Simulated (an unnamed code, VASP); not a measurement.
# HfTe2 in two plane-wave programs, part 2 of 2

Wanted: the spread between two codes on one cell, functional and k mesh. The cell is taken from a series of runs on this material, whose earlier steps may have relaxed, scaled, displaced or heated it; both programs get it as it stands.

VASP 6.6.1 and the unnamed code.

So far: The starting structure; VASP: zone-centre phonons, LDA.

## 3. The unnamed code: zone-centre phonons, LDA

Level of this step: the unnamed code beside VASP: Kohn-Sham DFT, plane waves, LDA (unnamed code).

The unnamed code runs on its PAW soft_1 files.

The same cell, functional (in two slightly different forms), mesh and smearing now go to the unnamed code, which takes its cutoff from its data sets.

File input.yaml:

```yaml
crystal:
  lattice:
    - [3.8399401, 0.0, 0.0]
    - [-1.91997005, 3.3254856756, 0.0]
    - [0.0, 0.0, 31.0]
  atoms:
    - { symbol: Hf, position: [0.3333333333, 0.6666666667, 0.3225806452] }
    - { symbol: Te, position: [0.6666666667, 0.3333333333, 0.3812746466] }
    - { symbol: Te, position: [0.6666666667, 0.3333333333, 0.2638866437] }
  periodic: [true, true, false]
kpoints:
  mp_grid: { grid: [12, 12, 1] }
hamiltonian:
  xc: lda
  pseudopotentials: { kind: paw, paw: { folder: soft_1 }, xc_functional: pbe }
scf:
  occupations: { method: gaussian, width: 0.02 }
output:
  eigenvalues: true
phonons:
  method: dfpt
```

The run is started by

```console
dft run input.yaml --threads 4 --pin off --max-ram 16384MiB --backend cpu --events-out ev --progress --plain --runs-dir out
```

Numbers of over 12 decimals in the logs are rounded to 6 here.

What it wrote:

```text
Warning: crystal.symmetry: narrowed to the stabiliser of the run's FFT grids — unitary ops 12 → 6. A phonons.method: dfpt run fills in the rows of the dynamical matrix that it does not solve by its symmetry operations, which is exact only for operations that map its FFT grids onto themselves: filled in by any other, the frequencies could depend on the order in which like atoms are typed, or, by more than the grids' own error, on where the crystal sits among the grids' points. Excluded: 6 operations. The run can therefore solve more perturbations, solve them on more k-points, or both, and cost more. [rest of the remark cut]
Engine: dft, aarch64-unknown-linux-gnu
Pseudopotentials: kind: paw
Pseudopotential: Hf, paw, valence charge 26, recommended cutoff 420 eV (normal), soft_1/Hf.paw
Pseudopotential: Te, paw, valence charge 16, recommended cutoff 420 eV (normal), soft_1/Te.paw
Functional definition: SPW92
  exchange = slater_x
  correlation = pw_c
Crystal: 3 atoms, lattice volume = 395.860 Å³
Basis set: ecut = 420 eV, 7711 PW (Γ), exchange–correlation on 54×54×432 points (8 copies of the dense FFT grid, shifted against one another)
Bands: 35, of which v1, the nominal top of the filled ones, is band 29 counted from 1 (28 counted from 0)
Symmetry: 12 space group operations
k-points: 43 of 144 (irreducible under 2 space group operations, time reversal used)
Non-local potential: Hf, projectors of the file, l = 0: 3, l = 1: 2, l = 2: 2, l = 3: 3
Non-local potential: Te, projectors of the file, l = 0: 2, l = 1: 2, l = 2: 2, l = 3: 1
PAW form: soft (Blöchl's): semilocal exchange-correlation on the pseudo side does not see the compensation charge
PAW frozen core: Hf, regenerated for the run's functional, and the local potential with it (the file was generated under x = pbe(κ = 0.804, μ = 0.219515), c = pbe(β = 0.066725))
PAW frozen core: Te, regenerated for the run's functional, and the local potential with it (the file was generated under x = pbe(κ = 0.804, μ = 0.219515), c = pbe(β = 0.066725))
PAW one-centre angular grid: Hf, 590 points (default); XC on 64 Gauss nodes
PAW one-centre angular grid: Te, 590 points (default); XC on 64 Gauss nodes
Initial density: superposition of atomic densities (neutral atoms: chi_scale 0, normalization atom)
Initial wavefunctions: pseudopotential atomic-orbital guess
Functional: x = slater, c = lda
iter 1 solved again at ethr=1.95e-3 eV; its pass at ethr=3.10e-3 eV (dr2=1.13e0 eV) is discarded
SCF iter   1: F=—  HF=-29134.203344 eV  |F-HF|=—  |Δ(HF+E_count)|=         —  Δρ=1.41e-2  dr2=1.13e0  ethr=1.95e-3  ⟨swp⟩=1.6  Hψ=11982  notcnv=0
preconditioner: auto → Resta (q_TF=auto, 1.981 Å⁻¹)  ε∞=1.8  [insulator: Δε(μ)=0.490 eV  Ē_g=11.123 eV  σ=0.020 eV  W_gap=1.00  n_scr=48 (ndim 8)  ℏωp=10.2 eV  f_vac=0.750  D(μ)=0.00/eV (n_scr^D=0)  ε∞_Penn≈1.8  vacuum switching on, ρ_ref=9.0e-3 e/Å³]
SCF iter   2: F=—  HF=-29133.881086 eV  |F-HF|=—  |Δ(HF+E_count)|=   3.22e-1  Δρ=6.23e-3  dr2=1.73e-1  ethr=1.95e-3  ⟨swp⟩=3.9  Hψ=2715  notcnv=0
SCF iter   3: F=—  HF=-29133.874990 eV  |F-HF|=—  |Δ(HF+E_count)|=   6.10e-3  Δρ=3.55e-3  dr2=1.99e-1  ethr=2.98e-4  ⟨swp⟩=5.5  Hψ=4231  notcnv=0  defer=4
SCF iter   4: F=—  HF=-29133.843152 eV  |F-HF|=—  |Δ(HF+E_count)|=   3.18e-2  Δρ=1.46e-3  dr2=1.07e-2  ethr=2.98e-4  ⟨swp⟩=4.9  Hψ=3079  notcnv=0  defer=16
SCF iter   5: F=—  HF=-29133.842157 eV  |F-HF|=—  |Δ(HF+E_count)|=   9.95e-4  Δρ=3.86e-4  dr2=3.47e-4  ethr=1.85e-5  ⟨swp⟩=3.7  Hψ=3357  notcnv=0  defer=30
SCF iter   6: F=—  HF=-29133.842195 eV  |F-HF|=—  |Δ(HF+E_count)|=   3.84e-5  Δρ=1.38e-4  dr2=4.02e-5  ethr=5.98e-7  ⟨swp⟩=3.2  Hψ=3179  notcnv=0  defer=30
SCF iter   7: F=—  HF=-29133.842200 eV  |F-HF|=—  |Δ(HF+E_count)|=   4.59e-6  Δρ=7.04e-5  dr2=1.65e-5  ethr=6.93e-8  ⟨swp⟩=3.0  Hψ=3189  notcnv=0  defer=30
SCF iter   8: F=—  HF=-29133.842191 eV  |F-HF|=—  |Δ(HF+E_count)|=   8.42e-6  Δρ=2.18e-5  dr2=1.53e-6  ethr=2.84e-8  ⟨swp⟩=2.9  Hψ=3269  notcnv=0  defer=30
SCF iter   9: F=—  HF=-29133.842268 eV  |F-HF|=—  |Δ(HF+E_count)|=   7.71e-5  Δρ=4.53e-6  dr2=5.41e-8  ethr=2.65e-9  ⟨swp⟩=3.0  Hψ=3306  notcnv=0  defer=30
SCF iter  10: F=—  HF=-29133.842268 eV  |F-HF|=—  |Δ(HF+E_count)|=   1.14e-8  Δρ=2.41e-6  dr2=1.46e-8  ethr=9.33e-11  ⟨swp⟩=3.2  Hψ=3219  notcnv=0  defer=30
SCF iter  11: F=—  HF=-29133.842268 eV  |F-HF|=—  |Δ(HF+E_count)|=   4.46e-9  Δρ=9.19e-8  dr2=4.22e-11  ethr=2.51e-11  ⟨swp⟩=2.8  Hψ=2877  notcnv=0  defer=30
SCF iter  12: F=—  HF=-29133.842268 eV  |F-HF|=—  |Δ(HF+E_count)|=  3.64e-11  Δρ=3.07e-8  dr2=1.39e-11  ethr=1.00e-12  ⟨swp⟩=17.4  Hψ=12637  notcnv=0
SCF iter  13: F=—  HF=-29133.842268 eV  |F-HF|=—  |Δ(HF+E_count)|=  4.00e-11  Δρ=4.12e-8  dr2=3.91e-11  ethr=1.00e-12  ⟨swp⟩=8.1  Hψ=7274  notcnv=0  recentre
SCF iter  14: F=-29133.842268 eV  HF=-29133.842268 eV  |F-HF|=9.09e-11  |Δ(HF+E_count)|=  4.37e-11  Δρ=9.09e-9  dr2=1.38e-12  ethr=1.00e-12  ⟨swp⟩=7.3  Hψ=7535  notcnv=0
SCF 1 converged in 14 iterations: F = -29133.842268 eV  dr2 = 1.38e-12
  greatest PAW one-centre occupation: 0.999 electrons in one spin orbital (limit 2), on the Te atom at site 2 (counted from 0), in its partial waves of l = 2
DFPT response loops at Γ: preconditioner auto → none (the input reference at scf.mixing.eps_inf says where Resta's filter doesn't serve); β = 0.50; Broyden in place of MSR1
SCF converged after 14 iterations
Free energy (F): -29133.842268 eV
Harris-Foulkes:  -29133.842268 eV  (|F-HF|=9.09e-11)
Internal energy: -29133.842268 eV  (E = F + TS)
E sigma→0 (E₀):  -29133.842268 eV
Fermi energy:    -5.544696 eV
--- Per-component energies (eV) ---
  E_band       = -1586.018266
  E_kinetic    = 755.629332
  E_local      = -155736.152317  (includes V_loc(G=0)·N_el)
  E_nonlocal   = 217.980956
  E_hartree    = 77251.223446
  E_xc         = -507.330928
  E_vxc        = -458.897789  (∫ρ·V_xc dr)
  E_paw        = -16494.303858  (= ΣΔE_a)
  E_vpaw       = -867.025312  (= ΣTr[D̂ρ^β])
  E_aug_tail   = 0.000262  (compensation charges beyond the density's cutoff)
  E_ewald      = 65375.296467
  E_core_change = 3.814372  (= ΣΔE_core)
  E_smearing   = -0.000000  (= −TS)
  E_closure    = 0.000000  (closes the sum)
  Σ components = -29133.842268   (vs F -29133.842268, Δ=0.00e0)
--- Band table (eV; the first three rows and the last of 43) ---
  k-point 0: bands = [... 25 lower, -6.6324, -6.4866, -5.6522, -5.6522, -4.2956, -2.1929, -2.1929, -2.0115, ... 2 higher]
  k-point 1: bands = [... 25 lower, -6.6017, -6.5826, -5.8001, -5.7613, -4.3520, -2.3394, -2.3258, -2.1130, ... 2 higher]
  k-point 2: bands = [... 25 lower, -6.9873, -6.4498, -6.1441, -6.0102, -4.5881, -2.6327, -2.4028, -2.3273, ... 2 higher]
  k-point 42: bands = [... 25 lower, -8.3169, -7.6844, -7.5781, -6.2391, -4.7992, -2.6992, -2.3117, -1.8710, ... 2 higher]
--- Phonons (Γ-DFPT): 6 representative perturbations + reference, on 43 of 144 k-points (Σ response iterations 29) ---
  ASR residual: 2.464e-4 → 0.000e0 eV/Å²; symmetrization residual: 4.536e-5 eV/Å²
  The last average, over the group as it would stand without the narrowing to the FFT grids, took up to 3.183e-5 eV/Å² of the zone centre's force constants
  ASR residual per site (eV/Å²): 2.46e-4 1.83e-5 8.66e-5
  Γ frequencies (cm⁻¹): 0.00 0.00 0.00 57.18 57.18 127.93 127.93 159.51 179.41
  non-analytic LO–TO correction: not included (Born effective charges unavailable; polar crystals: no LO–TO splitting at Γ)
```

Elapsed: 2 min, on 4 threads of Arm Neoverse V2, shared host; peak memory 2 GiB.

The column dr2 measures how far the density is from self-consistency, as an energy; F and HF (Harris–Foulkes) agree once it is small.

## 4. Side by side

Known differences besides the potentials themselves: the unnamed code cuts the interaction across the vacuum, VASP repeats the sheet without a dipole correction; the data sets hold 58 valence electrons in the unnamed code (on its PAW soft_1 files) and 22 in VASP; the cutoff is 420 eV in the unnamed code and 500 eV in VASP; VASP's log shows a relativistic correction to its local exchange, the unnamed code's none. Total energies have different zeros and are not compared.

Compared:

| quantity | unnamed code | VASP | difference |
| --- | --- | --- | --- |
| optical mode 1 to 2 (cm⁻¹) | 57.2 | 56.7 | +0.92 % |
| optical mode 3 to 4 (cm⁻¹) | 127.9 | 128.0 | -0.08 % |
| optical mode 5 (cm⁻¹) | 159.5 | 160.2 | -0.44 % |
| optical mode 6 (cm⁻¹) | 179.4 | 178.6 | +0.44 % |

Modes are paired by rising frequency, not by their patterns, so a pair may set unlike modes beside each other; they are those without the splitting of longitudinal modes. Where the cell holds vacuum, a pressure given here is an average over it and none of the material.

## 5. Summary of results

| Item | Value |
| --- | --- |
| r.m.s. difference of the optical zone-centre modes, each program's sorted by frequency (zone-centre phonons, LDA) | 0.53 cm⁻¹ |
| difference in optical mode 1 to 2 (zone-centre phonons, LDA) | +0.9 % |

The r.m.s. difference of the optical zone-centre modes, each program's sorted by frequency is 0.53 cm⁻¹ (zone-centre phonons, LDA). The data sets hold unlike numbers of valence electrons (58 in the unnamed code and 22 in VASP), so part of the differences may come from the potentials. Among the rows given in per cent, the largest difference of the zone-centre phonons, LDA pair is in optical mode 1 to 2, +0.9 %. How closely two codes agree says nothing of how well the functional describes the real material.

[Lines on the potential files, build, host, timing and source positions are cut from VASP's logs without a mark.]

[Logs are printed without paths, hosts, clocks, repeated set-up lines and the standing remarks that a program may print on its own settings, such as how far it seeks lower states.]

[Hosts, paths, dates, database ids (printed as entryN), source tags and the programs' standing remarks are cut or masked in the printed files.]

[VASP runs that did not converge can be left out without a line of their own.]
